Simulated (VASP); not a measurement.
# GW-BSE spectrum of SiC (Moissanite 3C), part 3 of 5

Aim: the optical spectrum of SiC (Moissanite 3C) with the electron-hole interaction. The cell is of the zinc-blende type, one of the forms listed for this formula. The start is a cell from a database of measured crystal structures.

VASP 6.6.1, plane waves and PAW; the level of theory is named at each step.

So far, quasiparticle gap on the mesh (eV): step 4 (G0W0) 2.02.

### 5. BSE, Tamm-Dancoff

This step: BSE on G0W0 on LDA; plane waves and PAW (Si_GW, C_GW) (VASP 6.6.1).

The Bethe-Salpeter equation adds the screened attraction of electron and hole to the quasiparticle pairs; ANTIRES = 0 leaves out the coupling to antiresonant pairs.

INCAR reads:

```
SYSTEM = SiC
PREC = Accurate
ENCUT = 440
ISMEAR = 0
SIGMA = 0.01
LREAL = .FALSE.
GGA = CA
NBANDS = 48
ALGO = BSE
NBANDSO = 4
NBANDSV = 4
OMEGAMAX = 25
NEDOS = 1000
CSHIFT = 0.1
PRECFOCK = Fast
LWAVE = .FALSE.
LCHARG = .FALSE.
ENCUTGW = 100
ANTIRES = 0
```

POSCAR reads:

```
SiC
1.0
    0.0000000000      2.1790000000      2.1790000000
    2.1790000000      0.0000000000      2.1790000000
    2.1790000000      2.1790000000      0.0000000000
Si C
1 1
Direct
    0.0000000000      0.0000000000      0.0000000000
    0.7500000000      0.7500000000      0.7500000000
```

KPOINTS reads:

```
Automatic mesh
0
Gamma
10 10 10
0 0 0
```

Potentials, in the order of the species: Si_GW and C_GW (LDA family, release 64).

The run is started by

```
mpirun -np 8 vasp_std
```

The log of the run:

```text
[banner, memory and clock lines left out]
running    8 mpi-ranks, on    1 nodes
 distrk:  each k-point on    8 cores,    1 groups
 distr:  one band on    1 cores,    8 groups

 POSCAR found type information on POSCAR SiC
 POSCAR found :  2 types and       2 ions
|                                                                             |
|           W    W    AA    RRRRR   N    N  II  N    N   GGGG   !!!           |
|           W    W   A  A   R    R  NN   N  II  NN   N  G    G  !!!           |
|           W    W  A    A  R    R  N N  N  II  N N  N  G       !!!           |
|           W WW W  AAAAAA  RRRRR   N  N N  II  N  N N  G  GGG   !            |
|           WW  WW  A    A  R   R   N   NN  II  N   NN  G    G                |
|           W    W  A    A  R    R  N    N  II  N    N   GGGG   !!!           |
|                                                                             |
|     For optimal performance we recommend to set                             |
|       NCORE = 2 up to number-of-cores-per-socket                            |
|     NCORE specifies how many cores store one orbital (NPAR=cpu/NCORE).      |
|     This setting can greatly improve the performance of VASP for DFT.       |
|     The default, NCORE=1 might be grossly inefficient on modern             |
|     multi-core architectures or massively parallel machines. Do your        |
|     Unfortunately you need to use the default for GW and RPA                |
|     calculations (for HF NCORE is supported but not extensively tested      |
|     yet).                                                                   |
|                                                                             |

|                                                                             |
|           W    W    AA    RRRRR   N    N  II  N    N   GGGG   !!!           |
|           W    W   A  A   R    R  NN   N  II  NN   N  G    G  !!!           |
|           W    W  A    A  R    R  N N  N  II  N N  N  G       !!!           |
|           W WW W  AAAAAA  RRRRR   N  N N  II  N  N N  G  GGG   !            |
|           WW  WW  A    A  R   R   N   NN  II  N   NN  G    G                |
|           W    W  A    A  R    R  N    N  II  N    N   GGGG   !!!           |
|                                                                             |
|     The default for ENCUTGWSOFT is different in this version of VASP.       |
|     please manually set ENCUTGWSOFT =100 in the INCAR file.                 |
|                                                                             |

 LDA part: xc-table for (Slater(with rela. corr.)+CA(PZ))
 , standard interpolation
 found WAVECAR, reading the header
 POSCAR, INCAR and KPOINTS ok, starting setup
 FFT: planning ... GRIDC
 FFT: planning ... GRID_SOFT
 FFT: planning ... GRID
 reading WAVECAR
 the WAVECAR file was read successfully
 initial charge from wavefunction
 available memory per node:     58.33 GB, setting MAXMEM to     59733

 The Fermi energy was updated, please check that it is located mid-gap
 values below the HOMO (VB) or above the LUMO (CB) will cause erroneous energies
 E-fermi :   8.5900

 the WAVEDER file was read successfully
 responsefunction array rank=      64

 min. memory requirement per mpi rank    203.7 MB, per node   1629.5 MB

 Doing            0  frequencies on each core in blocks of            0
 Found all WFULLXXXX.tmp files
 reading now WFULL0001.tmp
 reading now WFULL0002.tmp
 reading now WFULL0003.tmp
 reading now WFULL0004.tmp
 reading now WFULL0005.tmp
 reading now WFULL0006.tmp
 reading now WFULL0007.tmp
 reading now WFULL0008.tmp
 reading now WFULL0009.tmp
 reading now WFULL0010.tmp
 reading now WFULL0011.tmp
 reading now WFULL0012.tmp
 reading now WFULL0013.tmp
 reading now WFULL0014.tmp
 reading now WFULL0015.tmp
 reading now WFULL0016.tmp
 reading now WFULL0017.tmp
 reading now WFULL0018.tmp
 reading now WFULL0019.tmp
 reading now WFULL0020.tmp
 reading now WFULL0021.tmp
 reading now WFULL0022.tmp
 reading now WFULL0023.tmp
 reading now WFULL0024.tmp
 reading now WFULL0025.tmp
 reading now WFULL0026.tmp
 reading now WFULL0027.tmp
 reading now WFULL0028.tmp
 reading now WFULL0029.tmp
 reading now WFULL0030.tmp
 reading now WFULL0031.tmp
 reading now WFULL0032.tmp
 reading now WFULL0033.tmp
 reading now WFULL0034.tmp
 reading now WFULL0035.tmp
 reading now WFULL0036.tmp
 reading now WFULL0037.tmp
 reading now WFULL0038.tmp
 reading now WFULL0039.tmp
 reading now WFULL0040.tmp
 reading now WFULL0041.tmp
 reading now WFULL0042.tmp
 reading now WFULL0043.tmp
 reading now WFULL0044.tmp
 reading now WFULL0045.tmp
 reading now WFULL0046.tmp
 reading now WFULL0047.tmp
 parallelization over k-points
 Using distributed matrix
 Using distributed eigensolver
 allocating two-electron 4 orbital integral table    4    4    4    4
 BSE setting up matrix
 available memory per node:     57.70 GB, setting MAXMEM to     59083
 Calculate matrix elements of the BSE Hamiltonian:
 Workload is divided into blocks of two-electron 4 orbital integrals computed in
  parallel.
 Each block/integral has dimensions  of (   4,   4,   4,   4) orbitals
 Total number of blocks/integrals:               500500
 Number of spins:                                     1
 Number of kpoints:                                1000
 Spin channel:                                        1
  Number of blocks of unoccupied bands:               1
  Number of blocks of occupied bands:                 1
 Number of rows/columns of blocks:                 1000

                                                        Time (sec)
               Integrals                 Ranks       Real         CPU
  [         1 -       8000/    500500]     8         4.24        0.00
  [      8001 -      16000/    500500]     8         8.39        0.00
  [     16001 -      24000/    500500]     8        12.53        0.00
  [     24001 -      32000/    500500]     8        16.66        0.00
  [     32001 -      40000/    500500]     8        20.95        0.00
  [     40001 -      48000/    500500]     8        25.17        0.00
  [     48001 -      56000/    500500]     8        29.43        0.00
  [     56001 -      64000/    500500]     8        33.79        0.00
  [     64001 -      72000/    500500]     8        38.50        0.00
  [     72001 -      80000/    500500]     8        42.51        0.00
  [     80001 -      88000/    500500]     8        46.88        0.00
  [     88001 -      96000/    500500]     8        51.20        0.00
  [     96001 -     104000/    500500]     8        55.35        0.00
  [    104001 -     112000/    500500]     8        59.49        0.00
  [    112001 -     120000/    500500]     8        63.65        0.00
  [    120001 -     128000/    500500]     8        67.86        0.00
  [    128001 -     136000/    500500]     8        72.29        0.00
  [    136001 -     144000/    500500]     8        76.46        0.00
  [    144001 -     152000/    500500]     8        80.62        0.00
  [    152001 -     160000/    500500]     8        84.89        0.00
  [    160001 -     168000/    500500]     8        89.15        0.00
  [    168001 -     176000/    500500]     8        93.43        0.00
  [    176001 -     184000/    500500]     8        97.56        0.00
  [    184001 -     192000/    500500]     8       101.86        0.00
  [    192001 -     200000/    500500]     8       106.21        0.00
  [    200001 -     208000/    500500]     8       110.34        0.00
  [    208001 -     216000/    500500]     8       114.56        0.00
  [    216001 -     224000/    500500]     8       118.55        0.00
  [    224001 -     232000/    500500]     8       122.60        0.00
  [    232001 -     240000/    500500]     8       126.74        0.00
  [    240001 -     248000/    500500]     8       130.89        0.00
  [    248001 -     256000/    500500]     8       135.23        0.00
  [    256001 -     264000/    500500]     8       139.42        0.00
  [    264001 -     272000/    500500]     8       143.72        0.00
  [    272001 -     280000/    500500]     8       148.17        0.00
  [    280001 -     288000/    500500]     8       152.61        0.00
  [    288001 -     296000/    500500]     8       156.90        0.00
  [    296001 -     304000/    500500]     8       161.08        0.00
  [    304001 -     312000/    500500]     8       165.31        0.00
  [    312001 -     320000/    500500]     8       169.62        0.00
  [    320001 -     328000/    500500]     8       174.05        0.00
  [    328001 -     336000/    500500]     8       178.24        0.00
  [    336001 -     344000/    500500]     8       182.33        0.00
  [    344001 -     352000/    500500]     8       186.58        0.00
  [    352001 -     360000/    500500]     8       190.86        0.00
  [    360001 -     368000/    500500]     8       195.04        0.00
  [    368001 -     376000/    500500]     8       199.20        0.00
  [    376001 -     384000/    500500]     8       203.26        0.00
  [    384001 -     392000/    500500]     8       207.38        0.00
  [    392001 -     400000/    500500]     8       211.75        0.00
  [    400001 -     408000/    500500]     8       215.91        0.00
  [    408001 -     416000/    500500]     8       220.09        0.00
  [    416001 -     424000/    500500]     8       224.41        0.00
  [    424001 -     432000/    500500]     8       228.63        0.00
  [    432001 -     440000/    500500]     8       232.83        0.00
  [    440001 -     448000/    500500]     8       237.13        0.00
  [    448001 -     456000/    500500]     8       241.63        0.00
  [    456001 -     464000/    500500]     8       245.93        0.00
  [    464001 -     472000/    500500]     8       250.51        0.00
  [    472001 -     480000/    500500]     8       255.21        0.00
  [    480001 -     488000/    500500]     8       260.22        0.00
  [    488001 -     496000/    500500]     8       264.52        0.00
  [    496001 -     500000/    500500]     8       266.59        0.00
  [    500001 -     500500/    500500]     8       267.10        0.00

 BSE redistributing all elements
 BSE diagonalizing matrix PDSYEVX_ZHEEVX_DESC
 BSE calculating oscillator strength
```

Wall time 14 min (8 MPI ranks of Intel Xeon Platinum 8259CL at 2.50GHz (Skylake/Cascade Lake), shared host); peak memory 14 GiB; 1.8 h of CPU time.

From OUTCAR (step 5):

```text
   NELECT =       8.0000    total number of electrons

 E-fermi :   8.5900

[... 8 parts as in an earlier step ...]

[... 2 further parts left out ...]
```

This step gave:

```yaml
lowest_excitation: 5.275 eV
```

The imaginary dielectric function, xx has structure finer than the step of the table below, so its rows give means over 0.5 eV, whole bins alone (the curve runs from 0 to 25 eV). Peaks (eV: height): 5.76: 11.2, 6.26: 22.6, 7.01: 40.6, 7.68: 19.7, 8.88: 14.1.

From 4 filled and 4 empty bands alone, without any pair above OMEGAMAX = 25 eV, so strength is missing wherever others contribute; lines are broadened by CSHIFT, which also makes the tail under the first line. The imaginary dielectric function, xx by photon energy; means over each step:

```
photon energy (eV)  imaginary dielectric function, xx
               0.5                             0.0118
               1.0                             0.0243
               1.5                             0.0386
               2.0                             0.0560
               2.5                             0.0786
               3.0                              0.110
               3.5                              0.158
               4.0                              0.241
               4.5                              0.429
               5.0                               1.65
               5.5                               6.83
               6.0                               10.8
               6.5                               16.8
               7.0                               27.7
               7.5                               17.5
               8.0                               10.1
               8.5                               7.01
               9.0                               11.4
               9.5                               8.89
              10.0                               4.38
              10.5                               4.30
              11.0                               2.72
              11.5                               2.16
              12.0                               1.66
              12.5                               1.83
              13.0                               2.06
              13.5                               1.30
              14.0                              0.824
              14.5                              0.686
              15.0                              0.566
              15.5                              0.579
              16.0                              0.400
              16.5                              0.384
              17.0                              0.438
              17.5                              0.256
              18.0                              0.163
              18.5                              0.155
              19.0                              0.166
              19.5                              0.106
              20.0                             0.0759
              20.5                             0.0659
              21.0                             0.0473
              21.5                             0.0429
              22.0                             0.0392
              22.5                             0.0289
              23.0                             0.0282
              23.5                             0.0353
              24.0                             0.0258
              24.5                             0.0160
```

Some of the lowest 40 states alone, with states under 2.5 meV apart joined, scaled to the strongest line shown. Exciton lines, with heights relative to the strongest:

```csv
position (eV),lines merged,oscillator strength
5.275,3,0.0
5.278,3,42
5.535,3,0.0
5.539,3,64
5.552,6,0.6
5.772,3,0.0
5.775,3,100
```

The lowest excitation lies at 5.275 eV, -235 meV against the direct gap of these orbitals, a distance that this coarse mesh makes far too large. It is dark; the first state with over 2 % of the strongest strength among the lowest 40 lies at 5.278 eV. Peak heights aren't converged with the mesh, least of all at the onset.

[end of part 3 of 5]

[Lines on the potential files, build, host, timing and source positions are cut from VASP's logs without a mark.]

[Logs are printed without paths, hosts, clocks, repeated set-up lines and the standing remarks that a program may print on its own settings, such as how far it seeks lower states.]

[Hosts, paths, dates, database ids (printed as entryN), source tags and the programs' standing remarks are cut or masked in the printed files.]

[Pressures printed for these runs are not shown converged in the cutoff: they can be off by several GPa and have the wrong sign.]

[In band tables of VASP the shares of atoms and orbitals are scaled to a sum of 1 inside the atoms' spheres.]
